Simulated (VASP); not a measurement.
# HfS2 in VASP: single point with PBE+D3(BJ)

Aim: the single point of HfS2 with PBE+D3(BJ).

Everything below comes from runs of VASP 6.6.1. Logs are shortened: lines on timing, memory, paths and dates and some standing lists are left out, and cuts for length are marked.

### 1 The cell of the first run

The cell holds a slab with vacuum, 6 atoms: a = 3.513 Å, b = 3.513 Å, c = 23.780 Å, α = 90.00°, β = 90.00°, γ = 120.00°.

### 2 Single point, PBE+D3(BJ) (layers slid over each other)

INCAR reads:

```
PREC = Accurate
ENCUT = 400
EDIFF = 1E-6
ISMEAR = 0
SIGMA = 0.05
LREAL = False
LASPH = True
NELM = 120
ALGO = Normal
ISIF = 2
LWAVE = False
LCHARG = False
LDIPOL = True
IDIPOL = 3
DIPOL = 0.5 0.5 0.401
GGA = PE
IVDW = 12
NBANDS = 31
GGA_COMPAT = False
NELMDL = -8
```

KPOINTS reads:

```
regular mesh
0
Gamma
  9 9 1
```

POSCAR reads:

```
HfS2
1.0
    3.5128936377      0.0000000000      0.0000000000
   -1.7564468188      3.0422551310      0.0000000000
    0.0000000000      0.0000000000     23.7800058593
Hf S
2 4
Direct
    0.0000000000      0.0000000000      0.2552565168
    1.1666666667      1.6666666667      0.5466779307
    0.3333333333      0.6666666667      0.3212784292
    0.3333333333      0.6666666667      0.1892346043
    0.8333333333      1.0000000000      0.6126998431
    0.8333333333      1.0000000000      0.4806560182
```

Potentials or basis: VASP PAW PBE potentials, release 64 (Hf_pv, S).

On the command line:

```sh
$ cat potpaw_PBE.64/Hf_pv/POTCAR potpaw_PBE.64/S/POTCAR > POTCAR
$ mpirun -np 1 vasp_std > vasp.out
```

OUTCAR:

```text
PREC = Accurate
   ENCUT = 400
   EDIFF = 1E-6
   ISMEAR = 0
   LREAL = False
   LASPH = True
   NELM = 120
   ISIF = 2
   GGA = PE
   IVDW = 12
   NELMDL = -8
 IVDW          = 12

 ion  position               nearest neighbor table
   1  0.000  0.000  0.255-   3 2.56   3 2.56   3 2.56   4 2.56   4 2.56   4 2.56
   2  0.167  0.667  0.547-   5 2.56   5 2.56   5 2.56   6 2.56   6 2.56   6 2.56
   3  0.333  0.667  0.321-   1 2.56   1 2.56   1 2.56
   4  0.333  0.667  0.189-   1 2.56   1 2.56   1 2.56
   5  0.833  0.000  0.613-   2 2.56   2 2.56   2 2.56
   6  0.833  0.000  0.481-   2 2.56   2 2.56   2 2.56

  LATTYP: Found a hexagonal cell.
 ALAT       =     3.5128936377
 C/A-ratio  =     6.7693498044

  Lattice vectors:

 A1 = (   3.5128936377,   0.0000000000,   0.0000000000)
 A2 = (  -1.7564468188,   3.0422551310,   0.0000000000)
 A3 = (   0.0000000000,   0.0000000000,  23.7800058593)

Analysis of symmetry for initial positions (statically):
=====================================================================
 Subroutine PRICEL returns:
 Original cell was already a primitive cell.

 Routine SETGRP: Setting up the symmetry group for a
 hexagonal supercell.

 Subroutine GETGRP returns: Found  2 space group operations
 (whereof  1 operations were pure point group operations)
 out of a pool of 24 trial point group operations.

The static configuration has the point symmetry C_1 .
 The point group associated with its full space group is S_2 .

Analysis of symmetry for dynamics (positions and initial velocities):
=====================================================================
 Subroutine PRICEL returns:
 Original cell was already a primitive cell.

 Routine SETGRP: Setting up the symmetry group for a
 hexagonal supercell.

 Subroutine GETGRP returns: Found  2 space group operations
 (whereof  1 operations were pure point group operations)
 out of a pool of 24 trial point group operations.

The dynamic configuration has the point symmetry C_1 .
 The point group associated with its full space group is S_2 .

 Subroutine INISYM returns: Found  2 space group operations
 (whereof  1 operations are pure point group operations),
 and found     1 'primitive' translations

----------------------------------------------------------------------------------------

                                     Primitive cell

  volume of cell :     254.1397

  direct lattice vectors                    reciprocal lattice vectors
     3.512893638  0.000000000  0.000000000     0.284665607  0.164351765  0.000000000
    -1.756446819  3.042255131  0.000000000     0.000000000  0.328703530  0.000000000
     0.000000000  0.000000000 23.780005859     0.000000000  0.000000000  0.042052134

  length of vectors
     3.512893638  3.512893638 23.780005859     0.328703530  0.328703530  0.042052134

  position of ions in fractional coordinates (direct lattice)
     0.000000000  0.000000000  0.255256517
     0.166666667  0.666666667  0.546677931
     0.333333333  0.666666667  0.321278429
     0.333333333  0.666666667  0.189234604
     0.833333333  0.000000000  0.612699843
     0.833333333  0.000000000  0.480656018

  ion indices of the primitive-cell ions
   primitive index   ion index
                 1           1
                 2           2
                 3           3
                 4           4
                 5           5
                 6           6

----------------------------------------------------------------------------------------

 KPOINTS: regular mesh

Automatic generation of k-mesh.
 Grid dimensions read from file:
 generate k-points for:    9    9    1

 Generating k-lattice:

  Cartesian coordinates                     Fractional coordinates (reciprocal lattice)
     0.031629512  0.018261307  0.000000000     0.111111111  0.000000000  0.000000000
     0.000000000  0.036522614  0.000000000     0.000000000  0.111111111  0.000000000
     0.000000000  0.000000000  0.042052134     0.000000000  0.000000000  1.000000000

  Length of vectors
     0.036522614  0.036522614  0.042052134

  Shift w.r.t. Gamma in fractional coordinates (k-lattice)
     0.000000000  0.000000000  0.000000000

 Subroutine IBZKPT returns following result:
 ===========================================

 Found     41 irreducible k-points:

 Following reciprocal coordinates:
            Coordinates               Weight
  0.000000  0.000000  0.000000      1.000000
  0.111111 -0.000000  0.000000      2.000000
  0.000000  0.111111  0.000000      2.000000
 -0.111111  0.111111  0.000000      2.000000
  0.222222  0.000000  0.000000      2.000000
  0.000000  0.222222  0.000000      2.000000
[... 16 lines left out ...]
  0.333333  0.111111  0.000000      2.000000
 -0.111111  0.444444  0.000000      2.000000
 [... further k-points ...]
   k-points           NKPTS =     41   k-points in BZ     NKDIM =     41   number of bands    NBANDS=     31
   number of dos      NEDOS =    301   number of ions     NIONS =      6
   total plane-waves  NPLWV =  92160
   dimension x,y,z NGX =    24 NGY =   24 NGZ =  160
   dimension x,y,z NGXF=    48 NGYF=   48 NGZF=  320
   ions per type =               2   4
   NGX,Y,Z   is equivalent  to a cutoff of  11.36, 11.36, 11.19 a.u.
   NGXF,Y,Z  is equivalent  to a cutoff of  22.72, 22.72, 22.37 a.u.
 SYSTEM =  unknown system
   PREC   = accura    normal or accurate (medium, high low for compatibility)
   ISTART =      0    job   : 0-new  1-cont  2-samecut
   ICHARG =      2    charge: 1-file 2-atom 10-const
   ISPIN  =      1    spin polarized calculation?
   LNONCOLLINEAR =      F non collinear calculations
   LSORBIT =      F    spin-orbit coupling
   LASPH  =      T    aspherical Exc in radial PAW
   ENCUT  =  400.0 eV  29.40 Ry    5.42 a.u.   5.73  5.73 38.78*2*pi/ulx,y,z
   NELM   =    120;   NELMIN=  2; NELMDL= -8     # of ELM steps
   EDIFF  = 0.1E-05   stopping-criterion for ELM
   LREAL  =      F    real-space projection
[... 7 lines left out ...]
   TEBEG  =    0.0;   TEEND  =   0.0 temperature during run
   PSTRESS=    0.0 pullay stress
   NELECT =      44.0000    total number of electrons
   NUPDOWN=      -1.0000    fix difference up-down
   EMIN   =  10.00;   EMAX   =-10.00  energy-range for DOS
   EFERMI =   0.00;   METHOD = LEGACY
   ISMEAR =     0;   SIGMA  =   0.05  broadening in eV -4-tet -1-fermi 0-gaus
   EFERMI_NEDOS =   21; number of points for ismear=-14 and -15
   IALGO  =     38    algorithm
   IMIX   =      4    mixing-type and parameters
     AMIX     =   0.40;   BMIX     =  1.00
     AMIX_MAG =   1.60;   BMIX_MAG =  1.00
  volume/ion in A,a.u.               =      42.36       285.84
  Fermi-wavevector in a.u.,A,eV,Ry     =   0.912434  1.724251 11.327341  0.832536
  Thomas-Fermi vector in A             =   2.036829
   LORBIT       =      0    0 simple, 1 ext, 2 COOP (PROOUT), +10 PAW based schemes
   GGA     = PE    functional components
   LHFCALC =     F    Hartree Fock is set to
   AEXX    =    0.0000 exact exchange contribution
   IVDW    =    12    specifies the selected vdW correction
   LEPSILON=     F    determine dielectric tensor
   LRPA    =     F    only Hartree local field effects (RPA)
 non-spin polarized calculation
 Gauss-broadening in eV      SIGMA  =   0.05
  energy-cutoff  :      400.00
  volume of cell :      254.14
 maximum number of plane-waves:      4636
   NGX = 11   NGY = 11   NGZ = 77

 dipolmoment           0.000000      0.000000      0.000040 electrons x Angstroem

 number of electron      43.9999991 magnetization

 dipolmoment           0.000000      0.000000     -0.000003 electrons x Angstroem

 Free energy of the ion-electron system (eV)
  ---------------------------------------------------
  ext. energy  EPLUGINS =         0.00000000
  ---------------------------------------------------
  free energy    TOTEN  =       -44.54327459 eV

  energy without entropy =      -44.54327459  energy(sigma->0) =      -44.54327459

 E-fermi :  -1.3188     XC(G=0):  -5.5438

 val. band max:       -1.6482577686   @ k =  -0.2222   0.1111   0.0000
 cond. band min:      -0.7040357995   @ k =   0.4444   0.0000   0.0000
 fundamental gap:      0.9442219691
 Fermi energy:        -1.3187858097

 k-point     1 :       0.0000    0.0000    0.0000
  band No.  band energies     occupation
      1     -31.9039      2.00000
      2     -31.9039      2.00000
      3     -31.8819      2.00000
      4     -31.8819      2.00000
      5     -31.8814      2.00000
      6     -31.8814      2.00000
[... 23 lines left out ...]
     30       2.6195      0.00000
     31       2.6264      0.00000

 k-point     2 :       0.1111   -0.0000    0.0000
  band No.  band energies     occupation
      1     -31.9127      2.00000
      2     -31.9126      2.00000
      3     -31.8979      2.00000
      4     -31.8978      2.00000
      5     -31.8883      2.00000
      6     -31.8883      2.00000
[... 23 lines left out ...]
     30       2.6798      0.00000
     31       2.9378      0.00000

 k-point     3 :       0.0000    0.1111    0.0000
  band No.  band energies     occupation
      1     -31.9123      2.00000
      2     -31.9122      2.00000
      3     -31.8979      2.00000
      4     -31.8978      2.00000
      5     -31.8887      2.00000
      6     -31.8887      2.00000
[... 23 lines left out ...]
     30       2.6832      0.00000
     31       2.9392      0.00000

 k-point     4 :      -0.1111    0.1111    0.0000
  band No.  band energies     occupation
      1     -31.9123      2.00000
      2     -31.9123      2.00000
      3     -31.8979      2.00000
      4     -31.8978      2.00000
      5     -31.8887      2.00000
      6     -31.8887      2.00000
[... 23 lines left out ...]
     30       2.6902      0.00000
     31       2.9392      0.00000

 k-point     5 :       0.2222    0.0000    0.0000
  band No.  band energies     occupation
      1     -31.9895      2.00000
      2     -31.9895      2.00000
      3     -31.9059      2.00000
      4     -31.9059      2.00000
      5     -31.8825      2.00000
      6     -31.8825      2.00000
[... 23 lines left out ...]
     30       2.9992      0.00000
     31       3.6420      0.00000
[... 542 lines left out ...]
     30       3.2460      0.00000
     31       4.2095      0.00000

 k-point    22 :       0.3333   -0.1111    0.0000
  band No.  band energies     occupation
      1     -32.0388      2.00000
      2     -32.0387      2.00000
      3     -31.9283      2.00000
      4     -31.9283      2.00000
      5     -31.8708      2.00000
      6     -31.8708      2.00000
[... 23 lines left out ...]
     30       3.2443      0.00000
     31       4.1816      0.00000

 k-point    23 :       0.3333    0.1111    0.0000
  band No.  band energies     occupation
      1     -32.1033      2.00000
      2     -32.1033      2.00000
      3     -31.9505      2.00000
      4     -31.9504      2.00000
      5     -31.8563      2.00000
      6     -31.8563      2.00000
[... 23 lines left out ...]
     30       3.7411      0.00000
     31       4.4453      0.00000

 k-point    24 :      -0.1111    0.4444    0.0000
  band No.  band energies     occupation
      1     -32.1029      2.00000
      2     -32.1029      2.00000
      3     -31.9509      2.00000
      4     -31.9509      2.00000
      5     -31.8563      2.00000
      6     -31.8563      2.00000
[... 23 lines left out ...]
     30       3.7361      0.00000
     31       4.4422      0.00000

 [... further k-points ...]

------------------------ aborting loop because EDIFF is reached ----------------------------------------

 vacuum level on the upper side and lower side of the slab       (xc-potential included)        -0.147        -0.147

 Edisp (eV)   -1.58688

 E8    (eV) :    -0.7028

  FORCE on cell =-STRESS in cart. coord.  units (eV):
  Direction    XX          YY          ZZ          XY          YZ          ZX
  --------------------------------------------------------------------------------------
  -------------------------------------------------------------------------------------
  Total      -0.62352    -0.62499    -1.02848     0.01040     0.00485     0.00260
  in kB      -3.93084    -3.94012    -6.48388     0.06555     0.03057     0.01639
  external pressure =       -4.78 kB  Pullay stress =        0.00 kB

 VOLUME and BASIS-vectors are now :
 -----------------------------------------------------------------------------
  energy-cutoff  :      400.00
  volume of cell :      254.14
      direct lattice vectors                 reciprocal lattice vectors
     3.512893638  0.000000000  0.000000000     0.284665607  0.164351765  0.000000000
    -1.756446819  3.042255131  0.000000000     0.000000000  0.328703530  0.000000000
     0.000000000  0.000000000 23.780005859     0.000000000  0.000000000  0.042052134

 POSITION                                       TOTAL-FORCE (eV/Angst)
 -----------------------------------------------------------------------------------
      0.00000      0.00000      6.07000        -0.000044     -0.000427      0.040000
     -0.58548      2.02817     13.00000         0.000044      0.000427     -0.040000
     -0.00000      2.02817      7.64000        -0.005576     -0.003486     -0.006646
     -0.00000      2.02817      4.50000         0.001902      0.001127      0.069958
      2.92741      0.00000     14.57001        -0.001902     -0.001127     -0.069958
      2.92741      0.00000     11.43000         0.005576      0.003486      0.006646
 -----------------------------------------------------------------------------------
    total drift:                                0.000000     -0.000000     -0.000112

  FREE ENERGIE OF THE ION-ELECTRON SYSTEM (eV)
  ---------------------------------------------------
  free  energy   TOTEN  =       -46.1301498857 eV

  energy  without entropy=      -46.1301498857  energy(sigma->0) =      -46.13014989

 vacuum level on the upper side and lower side of the slab         5.028         5.028
```

Wall time 8.6 min (1 thread of Intel Xeon 8259CL, shared host); peak memory 0.39 GiB.

What came out:

- Free energy: -46.1301 eV
- Largest force: 0.070 eV/Å
- Band gap on the k mesh: 0.94 eV (least direct gap 1.32 eV)
- Dispersion energy per atom: -0.264 eV

Forces on the atoms (eV/Å):
```
Hf   0.000  0.000  0.040
Hf   0.000  0.000 -0.040
S   -0.006 -0.003 -0.007
S    0.002  0.001  0.070
S   -0.002 -0.001 -0.070
S    0.006  0.003  0.007
```

Caveat: the cell differs from its parent crystal (layers slid over each other); spin-orbit coupling is left out, which moves the levels of the heavy elements.
